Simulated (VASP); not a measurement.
Level of theory: exact exchange on PBE orbitals, VASP's PBE PAW potentials (set 64) (plane waves; VASP).

VASP input:

### KPOINTS
```
Automatic mesh
0
Gamma
4 4 4
0 0 0
```

**POSCAR**
```
LiCl
1
    0.0000000000     2.5352660000     2.5352660000
    2.5352660000     0.0000000000     2.5352660000
    2.5352660000     2.5352660000     0.0000000000
Li Cl
1 1
Direct
  0.0000000000   0.0000000000   0.0000000000
  0.5000000000   0.5000000000   0.5000000000
```

### INCAR
```
LWAVE  =  .FALSE.
GGA  =  PE
PRECFOCK  =  Normal
SIGMA  =  0.01   # width (eV)
LASPH  =  .TRUE.
ISMEAR  =  0   # Gaussian
ISYM  =  3
LREAL  =  .FALSE.   # projection in real space or not
SYSTEM  =  LiCl
ALGO  =  Eigenval
EDIFF  =  1E-8   # SCF stop (eV)
LCHARG  =  .FALSE.
NELM  =  1   # most electronic steps
AGGAC  =  0.0
ALDAC  =  0.0
ENCUT  =  500   # plane-wave cut-off (eV)
AEXX  =  1.0
LHFCALC  =  .TRUE.
PREC  =  Normal
```

POTCAR, in this order: Li_sv_GW Cl_GW (PBE.64 set). Program: vasp_std. Read from the step before: WAVECAR.

The run wrote:

OUTCAR:
```
 ion  position               nearest neighbor table
   1  0.000  0.000  0.000-
   2  0.500  0.500  0.500-
  LATTYP: Found a face centered cubic cell.
 ALAT       =     5.0705320000
 Subroutine PRICEL returns:
 Original cell was already a primitive cell.
 Subroutine GETGRP returns: Found 48 space group operations
The static configuration has the point symmetry O_h .
The dynamic configuration has the point symmetry O_h .
 Subroutine INISYM returns: Found 48 space group operations
 Subroutine IBZKPT returns following result:
 Found      8 irreducible k-points:

 Following reciprocal coordinates:
            Coordinates               Weight
  0.000000  0.000000  0.000000      1.000000
  0.250000  0.000000  0.000000      8.000000
  0.500000  0.000000  0.000000      4.000000
  0.250000  0.250000  0.000000      6.000000
  0.500000  0.250000  0.000000     24.000000
 -0.250000  0.250000  0.000000     12.000000
  0.500000  0.500000  0.000000      3.000000
 -0.250000  0.500000  0.250000      6.000000
 Subroutine IBZKPT_HF returns following result:
...
```

OSZICAR:
```
       N       E                     dE             d eps       ncg     rms          rms(c)
EIG:   1    -0.146480310868E+02   -0.14648E+02    0.00000E+00     0   0.000E+00
   1 F= -.14648031E+02 E0= -.14648031E+02  d E =-.434872E-99
```

### OUTCAR
```
------------------------ aborting loop because EDIFF is reached ----------------------------------------
  volume of cell :       32.59
      direct lattice vectors                 reciprocal lattice vectors
     0.000000000  2.535266000  2.535266000    -0.197217965  0.197217965  0.197217965
     2.535266000  0.000000000  2.535266000     0.197217965 -0.197217965  0.197217965
     2.535266000  2.535266000  0.000000000     0.197217965  0.197217965 -0.197217965
  FREE ENERGIE OF THE ION-ELECTRON SYSTEM (eV)
  ---------------------------------------------------
  free  energy   TOTEN  =       -14.6480310868 eV

  energy  without entropy=      -14.6480310868  energy(sigma->0) =      -14.64803109

  exchange ACFDT corr.  =         0.00000000  see jH, gK, PRB 81, 115126
```
(Selected blocks of OUTCAR.)

The energy is that of exact exchange on fixed PBE orbitals and holds no correlation energy.

The compound is LiCl in the rock salt structure. This cell is one point of a volume scan, at 0.96 of the reference volume. The k-mesh is coarse (spacing up to 0.54 per Å, 2π included), so the numbers may not be converged in it.
